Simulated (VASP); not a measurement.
VASP runs on FePt (L1_0) share one base input (PBE GGA, plane waves, VASP's PBE PAW potentials (set 64)) and change the settings named in each case.

**INCAR**
```
SYSTEM = FePt
PREC = Accurate; ENCUT = 400; LREAL = .FALSE.
LASPH = .TRUE.
EDIFF = 1E-6; NELM = 100; ALGO = Normal
LMAXMIX = 6
ISMEAR = 1; SIGMA = 0.1
GGA = PE
MAGMOM = 3.0 0.0
ISPIN = 2
ISIF = 2
LWAVE = .FALSE.; LCHARG = .FALSE.; LORBIT = 10
```

**KPOINTS**
```
kpoints
0
G
12 12 9
0 0 0
```

### POSCAR
```
FePt
1
    2.7200000000     0.0000000000     0.0000000000
    0.0000000000     2.7200000000     0.0000000000
    0.0000000000     0.0000000000     3.7100000000
Fe Pt
1 1
Direct
  0.0000000000   0.0000000000   0.0000000000
  0.5000000000   0.5000000000   0.5000000000
```

POTCAR, in this order: Fe Pt (PBE.64 set). Program: vasp_std.

```
change                                                                              E(σ→0) (eV/atom)  pressure (GPa)  moment (μB)  −TS (eV)
----------------------------------------------------------------------------------  ----------------  --------------  -----------  --------
base run                                                                                     -7.3970            4.04         3.27   -0.0010
LDAU = .TRUE., LDAUJ = 0 0, LDAUL = 2 -1, LDAUTYPE = 2, LDAUU = 1.0 0                        -7.0428            6.34         3.42   -0.0001
LDAU = .TRUE., LDAUJ = 0 0, LDAUL = 2 -1, LDAUTYPE = 2, LDAUU = 2.0 0                        -6.7180            8.52         3.53    0.0002
LDAU = .TRUE., LDAUJ = 0 0, LDAUL = 2 -1, LDAUTYPE = 2, LDAUU = 3.0 0                        -6.4188           10.40         3.57   -0.0002
LDAU = .TRUE., LDAUJ = 0 0, LDAUL = 2 -1, LDAUTYPE = 2, LDAUU = 4.0 0                        -6.1622               ?            ?   -0.0005
LDAU = .TRUE., LDAUJ = 0 0, LDAUL = 2 -1, LDAUTYPE = 2, LDAUU = 5.0 0                        -5.9736           18.72         3.63   -0.0001
LDAU = .TRUE., LDAUJ = 0 0, LDAUL = 2 -1, LDAUTYPE = 2, LDAUU = 6.0 0                        -5.8247           22.17         3.71   -0.0002
LDAU = .TRUE., LDAUJ = 0 0, LDAUL = 2 -1, LDAUTYPE = 2, LDAUU = 8.0 0                        -5.1372           15.72         4.02    0.0003
LDAU = .TRUE., LDAUJ = 0 0, LDAUL = 2 -1, LDAUTYPE = 2, LDAUU = 5.0 0, LMAXMIX = 2           -5.9736           19.14         3.63   -0.0001
```

### Question
Some entries are withheld; supply them.

### Answer

- LDAU = .TRUE., LDAUJ = 0 0, LDAUL = 2 -1, LDAUTYPE = 2, LDAUU = 4.0 0, pressure (GPa): 14.79
- LDAU = .TRUE., LDAUJ = 0 0, LDAUL = 2 -1, LDAUTYPE = 2, LDAUU = 4.0 0, moment (μB): 3.60

Energies of different potentials or functionals have different zeros. Unless said otherwise, spin-orbit coupling is left out, though it shifts the bands of the heavy elements here.

Left out are runs that ran out of time, are held back, or changed the cell or the kind of run, fixed moments of cells without a moment, rows past the twelfth, gaps on odd meshes, pressures of charged cells and columns that move by less than the noise.

The compound is FePt in the L1_0 structure. The cell was not relaxed at this level. The spin order is the one that the start imposed; others were not tried in this run. The run at U = 8 eV ended in a higher electronic state: the ground state's energy can't rise faster with U as U grows, as it does here from 6 to 8 eV. Its pressure and moment therefore don't continue the trend. LMAXMIX changes only the density mixing, so the two pressures at U = 5 eV differ through incomplete convergence, not physics.
